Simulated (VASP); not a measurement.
Data:

```yaml
crystal:
  lattice:
    - [-1.63229, 1.63229, 3.93391]
    - [1.63229, -1.63229, 3.93391]
    - [1.58405, 1.58405, -3.93391]
  atoms:
    - { symbol: Si, position: [0.66490, 0.66490, 0.00000] }
    - { symbol: Si, position: [0.33510, 0.33510, 0.00000] }
    - { symbol: Mo, position: [0.00000, 0.00000, 0.00000] }
```

Level of theory: PBE GGA, VASP's PBE PAW potentials (set 64) (plane waves; VASP). Settings: 480 eV cut-off, 12×12×12 Γ-centred mesh, first-order Methfessel-Paxton smearing of 0.10 eV, potentials Si Mo_sv.

Estimate the energy per atom (σ→0), band gap (on the k-mesh) with the smallest direct gap where there is one.

The band gap (on the k-mesh) is none (metal, semimetal or under 0.01 eV) and the energy per atom (σ→0) comes out as -7.746 eV/atom.

The absolute energy has meaning only against runs of the same code, potentials and settings.

The compound is MoSi2 in the MoSi2 type structure. This cell was strained or had an atom moved on purpose.
